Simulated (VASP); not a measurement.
Level of theory: LDA (Ceperley-Alder, Perdew-Zunger), VASP's LDA PAW potentials (set 64) (plane waves; VASP).

VASP input:

**INCAR**
```
LORBIT  =  11
ISIF  =  2
NELM  =  100   ! most electronic steps
ISMEAR  =  -5   ! tetrahedra, Bloechl
LREAL  =  .FALSE.   ! projection in real space or not
ENCUT  =  400
NEDOS  =  601
EDIFF  =  1E-7
LMAXMIX  =  4
LWAVE  =  .FALSE.
LASPH  =  .TRUE.   ! aspherical one-centre terms
ALGO  =  Normal   ! blocked Davidson
SYSTEM  =  MgSe
PREC  =  Accurate
LCHARG  =  .TRUE.
```

**KPOINTS**
```
Automatic mesh
0
Gamma
10 10 10
0 0 0
```

POSCAR:
```
MgSe
1
    0.0000000000     2.6916030982     2.6916030982
    2.6916030982     0.0000000000     2.6916030982
    2.6916030982     2.6916030982     0.0000000000
Mg Se
1 1
Direct
  0.0000000000   0.0000000000   0.0000000000
  0.5000000000   0.5000000000   0.5000000000
```

POTCAR, in this order: Mg Se (LDA.64 set). Program: vasp_std.

Output of the run:

OSZICAR:
```
       N       E                     dE             d eps       ncg     rms          rms(c)
DAV:   1     0.190492160361E+02    0.19049E+02   -0.30749E+03   760   0.633E+02
DAV:   2    -0.810947023639E+01   -0.27159E+02   -0.26356E+02   968   0.930E+01
DAV:   3    -0.892820106560E+01   -0.81873E+00   -0.81873E+00   904   0.225E+01
DAV:   4    -0.893084983280E+01   -0.26488E-02   -0.26488E-02  1200   0.146E+00
DAV:   5    -0.893085200335E+01   -0.21705E-05   -0.21705E-05   928   0.283E-02    0.315E+00
DAV:   6    -0.865487739534E+01    0.27597E+00   -0.58288E-01   800   0.353E+00    0.199E+00
DAV:   7    -0.860511061380E+01    0.49767E-01   -0.21532E-01   984   0.222E+00    0.960E-01
DAV:   8    -0.860172043112E+01    0.33902E-02   -0.77822E-03   888   0.580E-01    0.214E-01
DAV:   9    -0.860165612138E+01    0.64310E-04   -0.18116E-04   968   0.857E-02    0.121E-01
DAV:  10    -0.860164546735E+01    0.10654E-04   -0.78971E-05   912   0.448E-02    0.229E-02
DAV:  11    -0.860164517135E+01    0.29600E-06   -0.13041E-06   944   0.815E-03    0.805E-03
DAV:  12    -0.860164513686E+01    0.34487E-07   -0.20675E-07   744   0.265E-03
   1 F= -.86016451E+01 E0= -.86016451E+01  d E =0.000000E+00
```

OUTCAR:
```
------------------------ aborting loop because EDIFF is reached ----------------------------------------
  FORCE on cell =-STRESS in cart. coord.  units (eV):
  Direction    XX          YY          ZZ          XY          YZ          ZX
  --------------------------------------------------------------------------------------
  Total       -0.0010036     -0.0010036     -0.0010036      0.0000000      0.0000000      0.0000000
  in kB       -0.0412283     -0.0412283     -0.0412283      0.0000000      0.0000000      0.0000000
  external PRESSURE =      -0.0412283 kB  Pullay stress =       0.0000000 kB
  volume of cell :       39.00
      direct lattice vectors                 reciprocal lattice vectors
     0.000000000  2.691603098  2.691603098    -0.185762901  0.185762901  0.185762901
     2.691603098  0.000000000  2.691603098     0.185762901 -0.185762901  0.185762901
     2.691603098  2.691603098  0.000000000     0.185762901  0.185762901 -0.185762901
 POSITION                                       TOTAL-FORCE (eV/Angst)
 -----------------------------------------------------------------------------------
      0.00000      0.00000      0.00000         0.000000      0.000000      0.000000
      2.69160      2.69160      2.69160        -0.000000     -0.000000     -0.000000
 -----------------------------------------------------------------------------------
    total drift:                                0.000000      0.000000      0.000000
  FREE ENERGIE OF THE ION-ELECTRON SYSTEM (eV)
  ---------------------------------------------------
  free  energy   TOTEN  =        -8.6016451369 eV

  energy  without entropy=       -8.6016451369  energy(sigma->0) =       -8.60164514

 total charge

# of ion       s       p       d       tot
------------------------------------------
    1        0.151   0.136   0.038   0.325
    2        1.439   2.519   0.014   3.972
--------------------------------------------------
tot          1.591   2.655   0.051   4.297
```
(Selected blocks of OUTCAR.)

The compound is MgSe in the rock salt structure. It was relaxed first.
